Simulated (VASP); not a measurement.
A convergence study with VASP on Te (trig): a few settings are varied, all else stays as given below, so the limit is that of these other settings.

```xyz
3
Lattice="2.2300 -3.8625 0.0000 2.2300 3.8625 0.0000 0.0000 0.0000 5.9300" Properties=species:S:1:pos:R:3 pbc="T T T"
Te     0.5865     1.0158     3.9533
Te     3.2870     0.0000     0.0000
Te     0.5865    -1.0158     1.9767
```

All values below come from HSE06 screened hybrid, VASP's PBE PAW potentials (set 64) (plane waves; VASP). The last row used: 400 eV cut-off, 4×4×2 Γ-centred mesh, Gaussian smearing of 0.050 eV, potentials Te.

| setting | E (eV/atom) | pressure (GPa) | largest force (eV/Å) | electronic steps |
|---|---|---|---|---|
| ENCUT = 300, PRECFOCK = Fast | -3.9697 | -0.22 | 0.239 | 17 |
| ENCUT = 400, PRECFOCK = Fast | -3.9705 | -0.19 | 0.240 | 18 |
| ENCUT = 520, PRECFOCK = Fast | -3.9706 | -0.19 | 0.240 | 18 |
| ENCUT = 300, PRECFOCK = Normal | -3.9702 | -0.23 | 0.240 | 17 |
| ENCUT = 400, PRECFOCK = Normal | -3.9711 | -0.20 | 0.241 | 18 |
| ENCUT = 520, PRECFOCK = Normal | [?] | -0.20 | 0.241 | 18 |
| ENCUT = 300, PRECFOCK = Accurate | -3.9702 | -0.23 | 0.240 | 17 |
| ENCUT = 400, PRECFOCK = Accurate | -3.9711 | -0.20 | 0.240 | 18 |

Problem. Some entries are withheld; supply them.

Solution. 
- ENCUT = 520, PRECFOCK = Normal, E (eV/atom): -3.9709

Left out are rungs that failed or repeat a setting and relaxations that didn't move; long series are thinned to 24 rows.

The compound is Te in the trig structure. The cell was not relaxed at this level, forces remain on its atoms.
